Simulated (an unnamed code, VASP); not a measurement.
# GaN in two plane-wave programs, part 2 of 2

Aim: how closely do two programs agree when they are given the same cell, functional and k mesh? The cell is generated by rule, not measured, and may not be a known phase. Of the first pair: The structure shown is the start of the unnamed-code relaxation below; VASP solves that cell, so the two are compared at the walk's first step.

VASP 6.6.1 and the unnamed code.

So far: Set-up; the unnamed code: relaxation, PBE; VASP: single point, PBE, start cell, pair 1.

## Step 3: VASP: single point, PBE, start cell, pair 1 (continued)

Level of this step: PBE; plane waves and PAW (Ga_d, N); invented cell (VASP).

Numbers of over 12 decimals in the logs are rounded to 6 here.

OUTCAR, selected parts (step 3):

```text
ion  position               nearest neighbor table
   1  0.000  0.000  0.000-   6 1.92   6 1.92   6 1.92   4 2.02
   2  0.333  0.667  0.333-   4 1.92   4 1.92   4 1.92   5 2.02
   3  0.667  0.333  0.667-   5 1.92   5 1.92   5 1.92   6 2.02
   4  0.000  0.000  0.250-   2 1.92   2 1.92   2 1.92   1 2.02
   5  0.333  0.667  0.583-   3 1.92   3 1.92   3 1.92   2 2.02
   6  0.667  0.333  0.917-   1 1.92   1 1.92   1 1.92   3 2.02

  LATTYP: Found a hexagonal cell.
 ALAT       =     3.1110000000
 C/A-ratio  =     2.5918222437

 Subroutine GETGRP returns: Found  6 space group operations
 (whereof  6 operations were pure point group operations)

The static configuration has the point symmetry C_3v.

 Found     35 irreducible k-points:

   k-points           NKPTS =     35   k-points in BZ     NKDIM =     35   number of bands    NBANDS=     33

   dimension x,y,z NGX =    24 NGY =   24 NGZ =   60
   dimension x,y,z NGXF=    48 NGYF=   48 NGZF=  120

   ENCUT  =  520.0 eV  38.22 Ry    6.18 a.u.   5.78  5.78 14.99*2*pi/ulx,y,z

   NELECT =      54.0000    total number of electrons

 k-points in reciprocal lattice and weights: Automatic mesh
   0.00000000  0.00000000  0.00000000       0.004
   0.12500000 -0.00000000  0.00000000       0.023
   0.25000000 -0.00000000  0.00000000       0.023
   0.37500000 -0.00000000  0.00000000       0.023
   0.50000000 -0.00000000  0.00000000       0.012
   0.12500000  0.12500000  0.00000000       0.023
   0.25000000  0.12500000  0.00000000       0.047
   0.37500000  0.12500000  0.00000000       0.047
   0.25000000  0.25000000  0.00000000       0.023
[...]
0.25000000  0.25000000  0.50000000       0.023
   0.37500000  0.25000000  0.50000000       0.023

 average (electrostatic) potential at core
       1 -63.3496       2 -63.3496       3 -63.3497       4 -61.9036       5 -61.9036
       6 -61.9036

 E-fermi :   6.3695

 k-point     1 :       0.0000    0.0000    0.0000
  band No.  band energies     occupation
    ...
     23       4.9138      2.00000
     24       4.9138      2.00000
     25       5.2802      2.00000
     26       5.5418      2.00000
     27       5.5418      2.00000
     28       7.1971      0.00000
     29      10.3712      0.00000
     30      10.3713      0.00000
     31      13.8949      0.00000
     32      13.8949      0.00000
    ...

 k-point     2 :       0.1250   -0.0000    0.0000
  band No.  band energies     occupation
    ...
     23       4.2035      2.00000
     24       4.4465      2.00000
     25       4.8909      2.00000
     26       5.1710      2.00000
     27       5.2941      2.00000
     28       8.2201      0.00000
     29      10.9743      0.00000
     30      11.1328      0.00000
     31      13.5684      0.00000
     32      13.7466      0.00000
    ...

 k-point     3 :       0.2500   -0.0000    0.0000
  band No.  band energies     occupation
    ...
     23       2.8029      2.00000
     24       3.7405      2.00000
     25       4.5133      2.00000
     26       4.7422      2.00000
     27       4.7961      2.00000
     28       9.5040      0.00000
     29      10.6806      0.00000
     30      12.0602      0.00000
     31      13.0555      0.00000
     32      13.2395      0.00000
    ...

  Total        6.8760984      6.8760983     -2.2513376     -0.0000000     -0.0000000      0.0000000
  in kB      163.0109559    163.0109521    -53.3722281     -0.0000000     -0.0000000      0.0000000
  external PRESSURE =      90.8832266 kB  Pullay stress =       0.0000000 kB

  energy-cutoff  :      520.00
  volume of cell :       67.58
      direct lattice vectors                 reciprocal lattice vectors
     3.111000000  0.000000000  0.000000000     0.321440051  0.185583502  0.000000000
    -1.555500000  2.694205000  0.000000000     0.000000000  0.371167005  0.000000000
     0.000000000  0.000000000  8.063159000     0.000000000  0.000000000  0.124020871

 POSITION                                       TOTAL-FORCE (eV/Angst)
 -----------------------------------------------------------------------------------
      0.00000      0.00000      0.00000         0.000000     -0.000000      0.476426
      0.00000      1.79614      2.68772        -0.000000     -0.000000      0.476426
      1.55550      0.89807      5.37544        -0.000000     -0.000000      0.476426
      0.00000      0.00000      2.01579         0.000000      0.000000     -0.476426
      0.00000      1.79614      4.70351         0.000000      0.000000     -0.476426
      1.55550      0.89807      7.39123         0.000000      0.000000     -0.476426
 -----------------------------------------------------------------------------------
    total drift:                               -0.000001     -0.000001     -0.000006

  FREE ENERGIE OF THE ION-ELECTRON SYSTEM (eV)
  ---------------------------------------------------
  free  energy   TOTEN  =       -36.2090001440 eV

  energy  without entropy=      -36.2090001440  energy(sigma->0) =      -36.20900014

 total charge
# of ion       s       p       d       tot
------------------------------------------
    1        0.795   0.920  10.190  11.905
    2        0.795   0.920  10.190  11.905
    3        0.795   0.920  10.190  11.905
    4        1.225   2.532   0.000   3.758
    5        1.225   2.532   0.000   3.758
    6        1.225   2.532   0.000   3.758
--------------------------------------------------
tot          6.059  10.359  30.570  46.988

[... 3 further parts left out ...]
```

The run ends at a pressure of 9.09 GPa, with forces up to 0.48 eV/Å.

## Step 4: Differences

Known differences besides the potentials themselves: fixed occupations in the unnamed code, narrow Gaussian smearing in VASP; the cutoff is 420 eV in the unnamed code and 520 eV in VASP. Total energies have different zeros and are not compared.

Forces (eV/Å; atoms numbered as in POSCAR):

```
atom       unnamed x, y, z          VASP x, y, z
 Ga1   0.000, 0.000, 0.488   0.000, 0.000, 0.476
 Ga2   0.000, 0.000, 0.488   0.000, 0.000, 0.476
 Ga3   0.000, 0.000, 0.488   0.000, 0.000, 0.476
  N4  0.000, 0.000, -0.488  0.000, 0.000, -0.476
  N5  0.000, 0.000, -0.488  0.000, 0.000, -0.476
  N6  0.000, 0.000, -0.488  0.000, 0.000, -0.476
```

The forces differ by 6.6 meV/Å r.m.s., which is 2.4 % of the r.m.s. force of 0.275 eV/Å (both taken over all components).

## Step 5: unnamed code: relaxation, PBE

This run makes the geometry at which the two programs are then compared. The cell compared in this pair holds 66.97 Å³, against 67.58 Å³ for the pair before.

The structure compared here is the end of the unnamed-code relaxation.

This is the run of step 2 again, met here at its other cell.

## Step 6: VASP: single point, PBE, cell relaxed in part, pair 2

The same cell, functional and mesh now go to VASP, with its own data sets.

Contents of INCAR:

```
SYSTEM = GaN
PREC = Accurate
ENCUT = 600
EDIFF = 1E-06
NELM = 120
ISMEAR = 0
SIGMA = 0.01
LREAL = .FALSE.
ALGO = Normal
GGA = PE
NBANDS = 33
LORBIT = 11
LWAVE = .FALSE.
LCHARG = .FALSE.
ISIF = 2
LASPH = .TRUE.
GGA_COMPAT = .FALSE.
EFERMI = MIDGAP
KPAR = 2
```

Contents of POSCAR:

```
GaN
1.0
    3.1110000000      0.0000000000      0.0000000000
   -1.5555000000      2.6942050312      0.0000000000
    0.0000000000      0.0000000000      7.9901225046
Ga N
3 3
Direct
    0.0000000000      0.0000000000      0.0024613243
    0.3333333333      0.6666666667      0.3357946576
    0.6666666667      0.3333333333      0.6691279909
    0.0000000000      0.0000000000      0.2475386757
    0.3333333333      0.6666666667      0.5808720091
    0.6666666667      0.3333333333      0.9142053424
```

Contents of KPOINTS:

```
Automatic mesh
0
Gamma
8 8 4
0 0 0
```

The projector-augmented-wave data sets are Ga_d and N (PBE family, release 64).

The run is started by

```
$ mpirun -np 2 vasp_std
```

Log:

```text
[... set-up lines as in an earlier step ...]
 entering main loop
       N       E                     dE             d eps       ncg     rms          rms(c)
DAV:   1     0.507191922751E+03    0.50719E+03   -0.28939E+04  2646   0.331E+03
DAV:   2     0.404166132122E+02   -0.46678E+03   -0.44990E+03  2470   0.653E+02
DAV:   3    -0.374900491166E+02   -0.77907E+02   -0.76602E+02  2561   0.198E+02
DAV:   4    -0.423007606248E+02   -0.48107E+01   -0.47855E+01  3178   0.508E+01
[...]
DAV:  13    -0.362534642545E+02   -0.12052E-05   -0.64941E-05  3906   0.635E-02    0.181E-02
DAV:  14    -0.362534648406E+02   -0.58605E-06   -0.11055E-05  2544   0.270E-02    0.782E-03
DAV:  15    -0.362534648865E+02   -0.45924E-07   -0.10749E-06  1379   0.755E-03
   1 F= -.36253465E+02 E0= -.36253465E+02  d E =0.000000E+00
```

Parts of OUTCAR (step 6):

```text
  Total        6.2766100      6.2766100     -0.0757477      0.0000000      0.0000000      0.0000000
  in kB      150.1590919    150.1590919     -1.8121570      0.0000000      0.0000000      0.0000000
  external PRESSURE =      99.5020090 kB  Pullay stress =       0.0000000 kB

 POSITION                                       TOTAL-FORCE (eV/Angst)
 -----------------------------------------------------------------------------------
      0.00000      0.00000      0.01967         0.000000      0.000000     -0.004202
     -0.00000      1.79614      2.68304         0.000000     -0.000000     -0.004202
      1.55550      0.89807      5.34641         0.000000      0.000000     -0.004202
      0.00000      0.00000      1.97786        -0.000000      0.000000      0.004202
     -0.00000      1.79614      4.64124        -0.000000      0.000000      0.004202
      1.55550      0.89807      7.30461        -0.000000      0.000000      0.004202
 -----------------------------------------------------------------------------------
    total drift:                               -0.000001      0.000000     -0.000067

  FREE ENERGIE OF THE ION-ELECTRON SYSTEM (eV)
  ---------------------------------------------------
  free  energy   TOTEN  =       -36.2534648865 eV

  energy  without entropy=      -36.2534648865  energy(sigma->0) =      -36.25346489

[... 1 part as in an earlier step ...]

[... 2 further parts left out ...]
[key lines of the parts left out:]
E-fermi :   6.5265
```

The run ends at a pressure of 9.95 GPa, with forces up to 0.0042 eV/Å.

## Step 7: Comparison

What differs besides the data sets and the points named for the pairs above, as far as they apply: the cutoff is 420 eV in the unnamed code and 600 eV in VASP; the unnamed code's pressure holds a Pulay correction, VASP's none. Total energies have different zeros and are not compared.

Compared:

| quantity | unnamed code | VASP | difference |
| --- | --- | --- | --- |
| pressure (GPa) | 10.10 | 9.95 | +0.15 |
| gap on the k mesh (eV) | 1.688 | 1.696 | -0.008 |

The largest component of a force difference here is 4 meV/Å. A gap on the mesh is an upper bound, since the band edges may lie between its points.

## Step 8: Summary of results

| Property | Result |
| --- | --- |
| r.m.s. force difference (single point, PBE, start cell, pair 1) | 2.4 % of the r.m.s. force |
| difference in gap on the k mesh (single point, PBE, cell relaxed in part, pair 2) | -0.0085 eV |

What this shows: The r.m.s. force difference is 2.4 % of the r.m.s. force (single point, PBE, start cell, pair 1), within the 3 % picked in this series as the mark of a large difference. How closely two codes agree says nothing of how well the functional describes the real material.

[Lines on the potential files, build, host, timing and source positions are cut from VASP's logs without a mark.]

[Logs are printed without paths, hosts, clocks, repeated set-up lines and the standing remarks that a program may print on its own settings, such as how far it seeks lower states.]

[Hosts, paths, dates, database ids (printed as entryN), source tags and the programs' standing remarks are cut or masked in the printed files.]

[VASP runs that did not converge can be left out without a line of their own.]
